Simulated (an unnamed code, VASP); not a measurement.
# Cross-check of HfO2 between VASP and the unnamed code, part 2 of 3

Wanted: the spread between two codes on one cell, functional and k mesh. The cell is taken from a series of runs on this material, whose earlier steps may have relaxed, scaled, displaced or heated it; both programs get it as it stands.

VASP 6.6.1 and the unnamed code.

So far: The structure; the unnamed code: zone-centre phonons, PBE, pair 1.

### 3. VASP: zone-centre phonons, PBE, pair 1

Level of this step: PBE; plane waves and PAW (Hf_pv, O) (VASP).

The same cell, functional and mesh now go to VASP, with its own data sets.

Lines of VASP's logs that name or quote its potential files are left out.

Contents of INCAR:

```
SYSTEM = HfO2
PREC = Accurate
ENCUT = 600
EDIFF = 1E-08
NELM = 120
ISMEAR = 0
SIGMA = 0.01
LREAL = .FALSE.
ALGO = Normal
GGA = PE
NBANDS = 17
LASPH = .TRUE.
LORBIT = 11
LWAVE = .FALSE.
LCHARG = .FALSE.
ISIF = 2
IBRION = 8
GGA_COMPAT = .FALSE.
EFERMI = MIDGAP
NELMDL = -8
KPAR = 2
```

Contents of POSCAR:

```
HfO2
1.0
    3.2523832784      0.0000000000      0.0000000000
   -1.6261916392      2.9574788690      0.0000000000
    0.0000000000      0.0000000000     28.3080000000
Hf O
1 2
Direct
    0.0000000000      0.0000000000      0.3532570298
    0.3325407791      0.6650815582      0.3862375332
    0.6674592209      0.3349184418      0.3202765264
```

Contents of KPOINTS:

```
Automatic mesh
0
Gamma
9 9 1
0 0 0
```

PAW data sets: Hf_pv and O (PBE family, release 64).

On the command line:

```bash
> mpirun -np 2 vasp_std
```

Numbers of over 12 decimals in the logs are rounded to 6 here.

What it wrote:

```text
[banner, memory and clock lines left out]
running    2 mpi-ranks, on    1 nodes
 distrk:  each k-point on    1 cores,    2 groups
 distr:  one band on    1 cores,    1 groups

 POSCAR found type information on POSCAR HfO
 POSCAR found :  2 types and       3 ions
 LDA part: xc-table for (Slater+PW92), standard interpolation
 POSCAR, INCAR and KPOINTS ok, starting setup
 FFT: planning ... GRIDC
 FFT: planning ... GRID_SOFT
 FFT: planning ... GRID
 WAVECAR not read
 entering main loop
       N       E                     dE             d eps       ncg     rms          rms(c)
DAV:   1     0.150951305569E+03    0.15095E+03   -0.10607E+04  1058   0.106E+03
DAV:   2    -0.114944568412E+02   -0.16245E+03   -0.15554E+03  1176   0.216E+02
DAV:   3    -0.351209400518E+02   -0.23626E+02   -0.23561E+02   994   0.863E+01
DAV:   4    -0.355915997875E+02   -0.47066E+00   -0.46933E+00  1254   0.134E+01
DAV:   5    -0.355972315807E+02   -0.56318E-02   -0.56253E-02  1107   0.138E+00
DAV:   6    -0.355973805209E+02   -0.14894E-03   -0.14888E-03  1258   0.221E-01
DAV:   7    -0.355973855353E+02   -0.50144E-05   -0.50138E-05  1203   0.376E-02
DAV:   8    -0.355973857244E+02   -0.18913E-06   -0.18911E-06  1266   0.744E-03    0.501E+01
DAV:   9    -0.299552044154E+02    0.56422E+01   -0.32122E+01   955   0.350E+01    0.440E+01
DAV:  10    -0.297633292986E+02    0.19188E+00   -0.18411E+00  1055   0.104E+01    0.244E+01
DAV:  11    -0.297211985364E+02    0.42131E-01   -0.30793E-01  1258   0.407E+00    0.451E+00
DAV:  12    -0.297099217147E+02    0.11277E-01   -0.35287E-02  1165   0.159E+00    0.231E+00
DAV:  13    -0.297088508049E+02    0.10709E-02   -0.37535E-03  1330   0.415E-01    0.191E-01
DAV:  14    -0.297088303046E+02    0.20500E-04   -0.25803E-04  1103   0.112E-01    0.200E-01
[...]
DAV:  23    -0.297097786379E+02   -0.13833E-04   -0.54333E-07  1125   0.215E-03    0.392E-04
DAV:  24    -0.297097806378E+02   -0.19999E-05   -0.17757E-08  1098   0.502E-04    0.288E-04
DAV:  25    -0.297097825945E+02   -0.19567E-05   -0.10742E-08   905   0.393E-04    0.964E-05
DAV:  26    -0.297097829388E+02   -0.34429E-06   -0.10601E-09   954   0.164E-04    0.986E-05
DAV:  27    -0.297097831046E+02   -0.16585E-06   -0.66705E-10   782   0.107E-04    0.169E-05
DAV:  28    -0.297097831322E+02   -0.27576E-07    0.82419E-11   928   0.490E-05    0.315E-05
DAV:  29    -0.297097831437E+02   -0.11504E-07    0.14639E-10   778   0.385E-05    0.256E-06
DAV:  30    -0.297097831485E+02   -0.47571E-08    0.20676E-10   877   0.192E-05
   1 F= -.29709783E+02 E0= -.29709783E+02  d E =0.000000E+00
 Linear response reoptimize wavefunctions to high precision
DAV:   1    -0.297097831485E+02   -0.41382E-10    0.21988E-10   908   0.929E-06
 Linear response DOF=           6
 Linear response progress:
  Degree of freedom:   1/  6
       N       E                     dE             d eps       ncg     rms          rms(c)
RMM:   1    -0.223079501161E+00   -0.22308E+00    0.26023E+00  1022   0.102E+01
RMM:   2    -0.218203474845E+00    0.48760E-02   -0.30269E-02  1321   0.118E+00    0.915E-01
RMM:   3    -0.217289546161E+00    0.91393E-03   -0.10749E-03  1502   0.185E-01    0.514E-01
RMM:   4    -0.216467851335E+00    0.82169E-03   -0.22426E-04  1704   0.981E-02    0.203E-01
RMM:   5    -0.216082970847E+00    0.38488E-03   -0.27839E-05  1718   0.401E-02    0.163E-02
RMM:   6    -0.216110275736E+00   -0.27305E-04   -0.55636E-06  1748   0.141E-02    0.208E-02
RMM:   7    -0.216111814870E+00   -0.15391E-05   -0.59390E-07  1893   0.446E-03    0.160E-02
RMM:   8    -0.216100129623E+00    0.11685E-04   -0.14343E-06  1736   0.237E-03    0.972E-04
RMM:   9    -0.216098717574E+00    0.14120E-05   -0.50109E-06  1930   0.652E-04    0.145E-04
RMM:  10    -0.216098792203E+00   -0.74629E-07   -0.41234E-06  1843   0.230E-04    0.844E-05
RMM:  11    -0.216098906015E+00   -0.11381E-06   -0.20559E-06  1982   0.111E-04    0.118E-04
RMM:  12    -0.216098938127E+00   -0.32113E-07   -0.12130E-06  1927   0.654E-05    0.476E-05
RMM:  13    -0.216098963226E+00   -0.25099E-07   -0.72299E-07  1830   0.526E-05    0.992E-06
RMM:  14    -0.216098964861E+00   -0.16344E-08   -0.46025E-07  1753   0.463E-05    0.106E-05
[...]
RMM:   4    -0.220342010020E+00    0.74987E-03   -0.19444E-04  1732   0.912E-02    0.197E-01
RMM:   5    -0.219933024718E+00    0.40899E-03   -0.28126E-05  1729   0.403E-02    0.163E-02
RMM:   6    -0.219952041567E+00   -0.19017E-04   -0.42852E-06  1761   0.126E-02    0.190E-02
RMM:   7    -0.219954573081E+00   -0.25315E-05   -0.63142E-07  1880   0.452E-03    0.161E-02
RMM:   8    -0.219947010111E+00    0.75630E-05   -0.54286E-07  1699   0.210E-03    0.130E-03
RMM:   9    -0.219942381609E+00    0.46285E-05   -0.16591E-06  1900   0.119E-03    0.485E-04
RMM:  10    -0.219941867518E+00    0.51409E-06   -0.38305E-06  1917   0.400E-04    0.364E-04
RMM:  11    -0.219942579318E+00   -0.71180E-06   -0.44528E-06  1706   0.256E-04    0.485E-05
RMM:  12    -0.219942731560E+00   -0.15224E-06   -0.25104E-06  1730   0.156E-04    0.414E-05
RMM:  13    -0.219942740968E+00   -0.94084E-08   -0.13350E-06  1681   0.177E-04    0.441E-05
RMM:  14    -0.219942716124E+00    0.24844E-07   -0.94001E-07  1726   0.108E-04    0.119E-05
RMM:  15    -0.219942695830E+00    0.20294E-07   -0.58959E-07  1724   0.844E-05    0.210E-05
[...]
RMM:  12    -0.300023531559E+00   -0.11519E-05   -0.43604E-06  1756   0.208E-03    0.101E-03
RMM:  13    -0.300023396083E+00    0.13548E-06   -0.39418E-06  1665   0.208E-03    0.217E-04
RMM:  14    -0.300023218032E+00    0.17805E-06   -0.28884E-06  1692   0.733E-04    0.200E-04
RMM:  15    -0.300023717758E+00   -0.49973E-06   -0.18488E-06  1697   0.542E-04    0.883E-05
RMM:  16    -0.300023980706E+00   -0.26295E-06   -0.11172E-06  1676   0.242E-04    0.442E-05
RMM:  17    -0.300024152179E+00   -0.17147E-06   -0.66016E-07  1669   0.153E-04    0.210E-05
RMM:  18    -0.300024126144E+00    0.26034E-07   -0.61910E-08  1657   0.159E-04    0.157E-05
RMM:  19    -0.300024087556E+00    0.38588E-07   -0.71843E-08  1670   0.775E-05    0.793E-06
RMM:  20    -0.300024064031E+00    0.23525E-07   -0.10270E-07  1666   0.845E-05    0.392E-06
RMM:  21    -0.300024074013E+00   -0.99816E-08   -0.13146E-07  1716   0.478E-05    0.326E-06
RMM:  22    -0.300024083346E+00   -0.93336E-08   -0.10749E-07  1685   0.446E-05    0.131E-06
RMM:  23    -0.300024085397E+00   -0.20507E-08   -0.55078E-08  1663   0.436E-05    0.711E-07
 first order change of Fermi-energy  -0.18288E-03
 force on displaced ion       1 direction 3 :  -0.000   2.398 -24.069
 Linear response progress:
  Degree of freedom:   4/  6
       N       E                     dE             d eps       ncg     rms          rms(c)
RMM:   1    -0.367633513097E+00   -0.36763E+00    0.29970E-01  3205   0.388E+00
RMM:   2    -0.360627913229E+00    0.70056E-02   -0.12060E-02  2352   0.697E-01    0.836E-01
RMM:   3    -0.361987417017E+00   -0.13595E-02   -0.10312E-03  2290   0.195E-01    0.497E-01
RMM:   4    -0.364253579015E+00   -0.22662E-02   -0.76369E-04  2202   0.188E-01    0.383E-02
RMM:   5    -0.364037286579E+00    0.21629E-03   -0.51505E-05  2412   0.379E-02    0.329E-02
RMM:   6    -0.363950655764E+00    0.86631E-04   -0.38176E-06  2544   0.121E-02    0.275E-02
RMM:   7    -0.363938450578E+00    0.12205E-04   -0.31479E-07  2377   0.414E-03    0.120E-02
RMM:   8    -0.363919847967E+00    0.18603E-04   -0.14471E-07  2373   0.271E-03    0.861E-04
RMM:   9    -0.363924377793E+00   -0.45298E-05   -0.15484E-08  2687   0.816E-04    0.913E-04
RMM:  10    -0.363925159802E+00   -0.78201E-06   -0.54689E-10  2681   0.199E-04    0.522E-04
RMM:  11    -0.363924831682E+00    0.32812E-06    0.42760E-09  2473   0.167E-04    0.318E-04
RMM:  12    -0.363924880030E+00   -0.48348E-07    0.18608E-08  2778   0.561E-05    0.951E-05
RMM:  13    -0.363924932954E+00   -0.52924E-07    0.52765E-08  2768   0.400E-05    0.323E-05
RMM:  14    -0.363924942954E+00   -0.10000E-07    0.12082E-09  2639   0.345E-05    0.566E-06
RMM:  15    -0.363924938089E+00    0.48648E-08    0.13238E-08  2436   0.336E-05    0.627E-06
 first order change of Fermi-energy  -0.20477E-03
 force on displaced ion       2 direction 1 :  -8.728   0.015  -0.004
 Linear response progress:
  Degree of freedom:   5/  6
       N       E                     dE             d eps       ncg     rms          rms(c)
RMM:   1    -0.368476392904E+00   -0.36848E+00    0.29686E-01  1930   0.386E+00
RMM:   2    -0.360881860718E+00    0.75945E-02   -0.11507E-02  1431   0.691E-01    0.756E-01
RMM:   3    -0.362175595478E+00   -0.12937E-02   -0.10808E-03  1386   0.199E-01    0.457E-01
RMM:   4    -0.364433292421E+00   -0.22577E-02   -0.84485E-04  1376   0.196E-01    0.374E-02
RMM:   5    -0.364137580495E+00    0.29571E-03   -0.55902E-05  1483   0.407E-02    0.328E-02
RMM:   6    -0.364063417426E+00    0.74163E-04   -0.35621E-06  1583   0.113E-02    0.286E-02
RMM:   7    -0.364044912482E+00    0.18505E-04   -0.36530E-07  1435   0.449E-03    0.109E-02
RMM:   8    -0.364029838289E+00    0.15074E-04   -0.17436E-07  1518   0.323E-03    0.180E-03
RMM:   9    -0.364033020808E+00   -0.31825E-05   -0.18835E-08  1624   0.738E-04    0.704E-04
RMM:  10    -0.364035231375E+00   -0.22106E-05   -0.45544E-09  1577   0.368E-04    0.434E-04
RMM:  11    -0.364035995404E+00   -0.76403E-06    0.30005E-10  1592   0.211E-04    0.264E-04
RMM:  12    -0.364035837170E+00    0.15823E-06    0.99824E-09  1628   0.874E-05    0.483E-05
RMM:  13    -0.364035938291E+00   -0.10112E-06    0.12028E-08  1628   0.856E-05    0.664E-05
RMM:  14    -0.364036010639E+00   -0.72348E-07    0.13584E-08  1657   0.968E-05    0.499E-05
RMM:  15    -0.364035902792E+00    0.10785E-06    0.30047E-08  1696   0.747E-05    0.544E-05
RMM:  16    -0.364035908418E+00   -0.56265E-08    0.16896E-08  1629   0.500E-05    0.287E-05
 first order change of Fermi-energy   0.45859E+00
 force on displaced ion       2 direction 2 :   0.000  -7.074   0.941
 Linear response progress:
  Degree of freedom:   6/  6
       N       E                     dE             d eps       ncg     rms          rms(c)
RMM:   1    -0.396047576009E+00   -0.39605E+00    0.28868E-01  1956   0.373E+00
RMM:   2    -0.391934457514E+00    0.41131E-02   -0.79879E-03  1385   0.565E-01    0.609E-01
RMM:   3    -0.392616281833E+00   -0.68182E-03   -0.14105E-03  1486   0.207E-01    0.389E-01
RMM:   4    -0.394173006485E+00   -0.15567E-02   -0.12466E-03  1410   0.209E-01    0.494E-02
RMM:   5    -0.393744869209E+00    0.42814E-03   -0.11155E-04  1470   0.543E-02    0.258E-02
RMM:   6    -0.393407739196E+00    0.33713E-03   -0.12536E-05  1447   0.249E-02    0.141E-02
RMM:   7    -0.393379670463E+00    0.28069E-04   -0.28417E-06  1553   0.778E-03    0.678E-03
RMM:   8    -0.393342795589E+00    0.36875E-04   -0.35307E-06  1486   0.679E-03    0.274E-03
RMM:   9    -0.393323235482E+00    0.19560E-04   -0.55029E-07  1514   0.241E-03    0.193E-03
RMM:  10    -0.393311720594E+00    0.11515E-04   -0.20789E-06  1538   0.427E-03    0.852E-04
RMM:  11    -0.393290695497E+00    0.21025E-04   -0.69944E-07  1629   0.235E-03    0.521E-04
RMM:  12    -0.393284979560E+00    0.57159E-05   -0.42360E-07  1682   0.165E-03    0.173E-04
RMM:  13    -0.393283548795E+00    0.14308E-05   -0.23832E-07  1617   0.514E-04    0.117E-04
RMM:  14    -0.393282767852E+00    0.78094E-06   -0.25543E-07  1723   0.806E-04    0.945E-05
RMM:  15    -0.393282094242E+00    0.67361E-06   -0.92936E-08  1654   0.201E-04    0.788E-05
RMM:  16    -0.393281658523E+00    0.43572E-06   -0.15646E-07  1670   0.242E-04    0.330E-05
RMM:  17    -0.393281378418E+00    0.28010E-06    0.23988E-08  1641   0.116E-04    0.189E-05
RMM:  18    -0.393281370961E+00    0.74575E-08   -0.29577E-08  1651   0.108E-04    0.118E-05
 first order change of Fermi-energy  -0.20163E+01
 force on displaced ion       2 direction 3 :   0.000   0.958 -13.747
 Linear response finished
```

OUTCAR, selected parts (step 3):

```text
ion  position               nearest neighbor table
   1  0.000  0.000  0.353-   3 2.12   3 2.12   2 2.12   2 2.12   3 2.18   2 2.18
   2  0.333  0.665  0.386-   1 2.12   1 2.12   1 2.18
   3  0.667  0.335  0.320-   1 2.12   1 2.12   1 2.18

  LATTYP: Found a base centered orthorhombic cell.
 ALAT       =     3.2523832784
 B/A-ratio  =     1.8186533479
 C/A-ratio  =     8.7037712277

 Subroutine GETGRP returns: Found  4 space group operations
 (whereof  2 operations were pure point group operations)

The static configuration has the point symmetry C_1h.
 The point group associated with its full space group is C_2h.

 Found     25 irreducible k-points:

   k-points           NKPTS =     25   k-points in BZ     NKDIM =     25   number of bands    NBANDS=     17

   dimension x,y,z NGX =    28 NGY =   28 NGZ =  240
   dimension x,y,z NGXF=    56 NGYF=   56 NGZF=  480

   ENCUT  =  600.0 eV  44.10 Ry    6.64 a.u.   6.50  6.74 56.54*2*pi/ulx,y,z

   NELECT =      22.0000    total number of electrons

 k-points in reciprocal lattice and weights: Automatic mesh
   0.00000000  0.00000000  0.00000000       0.012
   0.11111111 -0.00000000  0.00000000       0.049
   0.22222222 -0.00000000  0.00000000       0.049
   0.33333333 -0.00000000  0.00000000       0.049
   0.44444444 -0.00000000  0.00000000       0.049
   0.00000000  0.11111111  0.00000000       0.025
   0.11111111  0.11111111  0.00000000       0.049
   0.22222222  0.11111111  0.00000000       0.049
   0.33333333  0.11111111  0.00000000       0.049
[...]
0.00000000  0.44444444  0.00000000       0.025
   0.11111111  0.44444444  0.00000000       0.025

 average (electrostatic) potential at core
       1 -47.3016       2 -79.3694       3 -79.3694

  Total       -1.7459119     -5.1382363     -0.4293622      0.0000000      0.0396329      0.0000000
  in kB      -10.2730723    -30.2337557     -2.5263982      0.0000000      0.2332030      0.0000000
  external PRESSURE =     -14.3444088 kB  Pullay stress =       0.0000000 kB

  energy-cutoff  :      600.00
  volume of cell :      272.29
      direct lattice vectors                 reciprocal lattice vectors
     3.252383278  0.000000000  0.000000000     0.307466837  0.169062915  0.000000000
    -1.626191639  2.957478869  0.000000000     0.000000000  0.338125831  0.000000000
     0.000000000  0.000000000 28.308000000     0.000000000  0.000000000  0.035325703

 POSITION                                       TOTAL-FORCE (eV/Angst)
 -----------------------------------------------------------------------------------
      0.00000      0.00000     10.00000         0.000000      0.000000     -0.000000
      0.00000      1.96696     10.93361         0.000000      0.021763     -0.185062
      1.62619      0.99051      9.06639         0.000000     -0.021763      0.185062
 -----------------------------------------------------------------------------------
    total drift:                                0.000000      0.000001     -0.000030

 Eigenvectors and eigenvalues of the dynamical matrix
 ----------------------------------------------------

   1 f  =   15.459758 THz    97.136525 2PiTHz  515.682021 cm-1    63.936393 meV
             X         Y         Z           dx          dy          dz
      0.000000  0.000000 10.000000    -0.000000    0.000000   -0.000000
      0.000000  1.966965 10.933612    -0.000000   -0.165879    0.687375
      1.626192  0.990514  9.066388     0.000000    0.165879   -0.687375

   2 f  =   14.976156 THz    94.097961 2PiTHz  499.550778 cm-1    61.936375 meV
             X         Y         Z           dx          dy          dz
      0.000000  0.000000 10.000000     0.000000   -0.000000    0.000000
      0.000000  1.966965 10.933612     0.707107    0.000000   -0.000000
      1.626192  0.990514  9.066388    -0.707107    0.000000   -0.000000

   3 f  =   14.795971 THz    92.965829 2PiTHz  493.540475 cm-1    61.191193 meV
             X         Y         Z           dx          dy          dz
      0.000000  0.000000 10.000000     0.000000   -0.043338    0.387725
      0.000000  1.966965 10.933612    -0.000000    0.072230   -0.647054
      1.626192  0.990514  9.066388     0.000000    0.072230   -0.647054

   4 f  =   13.869168 THz    87.142555 2PiTHz  462.625662 cm-1    57.358246 meV
             X         Y         Z           dx          dy          dz
      0.000000  0.000000 10.000000     0.000000    0.000000   -0.000000
      0.000000  1.966965 10.933612    -0.000000    0.687375    0.165879
      1.626192  0.990514  9.066388     0.000000   -0.687375   -0.165879

   5 f  =    7.069515 THz    44.419073 2PiTHz  235.813637 cm-1    29.237152 meV
             X         Y         Z           dx          dy          dz
      0.000000  0.000000 10.000000     0.390757   -0.000000    0.000000
      0.000000  1.966965 10.933612    -0.650888   -0.000000    0.000000
      1.626192  0.990514  9.066388    -0.650888   -0.000000    0.000000

   6 f  =    4.752466 THz    29.860626 2PiTHz  158.525207 cm-1    19.654612 meV
             X         Y         Z           dx          dy          dz
      0.000000  0.000000 10.000000     0.000000    0.387814    0.045055
      0.000000  1.966965 10.933612    -0.000000   -0.647026   -0.071715
      1.626192  0.990514  9.066388     0.000000   -0.647026   -0.071715

   7 f/i=    0.001690 THz     0.010621 2PiTHz    0.056384 cm-1     0.006991 meV
             X         Y         Z           dx          dy          dz
      0.000000  0.000000 10.000000     0.000000    0.915038   -0.102831
      0.000000  1.966965 10.933612     0.000000    0.274068   -0.030859
      1.626192  0.990514  9.066388     0.000000    0.274068   -0.030859

   8 f/i=    0.006535 THz     0.041063 2PiTHz    0.217997 cm-1     0.027028 meV
             X         Y         Z           dx          dy          dz
      0.000000  0.000000 10.000000     0.920494   -0.000000    0.000000
      0.000000  1.966965 10.933612     0.276307   -0.000000    0.000000
      1.626192  0.990514  9.066388     0.276307   -0.000000    0.000000

   9 f/i=    0.009999 THz     0.062828 2PiTHz    0.333544 cm-1     0.041354 meV
             X         Y         Z           dx          dy          dz
      0.000000  0.000000 10.000000     0.000000    0.102113    0.914913
      0.000000  1.966965 10.933612     0.000000    0.032056    0.274274
      1.626192  0.990514  9.066388     0.000000    0.032056    0.274274

 ELASTIC MODULI CONTR FROM IONIC RELAXATION (kBar)
 Direction    XX          YY          ZZ          XY          YZ          ZX
 --------------------------------------------------------------------------------
 XX        -113.6462   -102.9392   -133.9561      0.0000     26.9609     -0.0000
 YY        -102.9392    -93.2423   -121.4223      0.0000     24.0311     -0.0000
 ZZ        -133.9561   -121.4223   -163.4288      0.0000      6.8940     -0.0000
 XY           0.0000      0.0000      0.0000     -5.2980     -0.0000     29.3586
 YZ          26.9609     24.0311      6.8940     -0.0000   -118.3151      0.0000
 ZX          -0.0000     -0.0000     -0.0000     29.3586      0.0000   -162.6884
 --------------------------------------------------------------------------------
```

### 4. Comparison

Known differences besides the potentials themselves: fixed occupations in the unnamed code, narrow Gaussian smearing in VASP; the unnamed code cuts the interaction across the vacuum, VASP repeats the sheet without a dipole correction; the data sets hold 38 valence electrons in the unnamed code (on its PAW soft_1 files) and 22 in VASP; the cutoff is 420 eV in the unnamed code and 600 eV in VASP. Total energies have different zeros and are not compared.

The two programs side by side:

```tsv
quantity	unnamed code	VASP	difference
optical mode 1 (cm⁻¹)	167.0	158.5	+5.33 %
optical mode 2 (cm⁻¹)	241.8	235.8	+2.53 %
optical mode 3 (cm⁻¹)	468.3	462.6	+1.23 %
optical mode 4 (cm⁻¹)	499.2	493.5	+1.15 %
optical mode 5 (cm⁻¹)	504.8	499.6	+1.06 %
optical mode 6 (cm⁻¹)	517.5	515.7	+0.36 %
```

Modes are paired by rising frequency, not by their patterns, so a pair may set unlike modes beside each other; they are those without the splitting of longitudinal modes. Where the cell holds vacuum, a pressure given here is an average over it and none of the material.

(Part 2 of 3 ends here.)

[Lines on the potential files, build, host, timing and source positions are cut from VASP's logs without a mark.]

[Logs are printed without paths, hosts, clocks, repeated set-up lines and the standing remarks that a program may print on its own settings, such as how far it seeks lower states.]

[Hosts, paths, dates, database ids (printed as entryN), source tags and the programs' standing remarks are cut or masked in the printed files.]

[VASP runs that did not converge can be left out without a line of their own.]
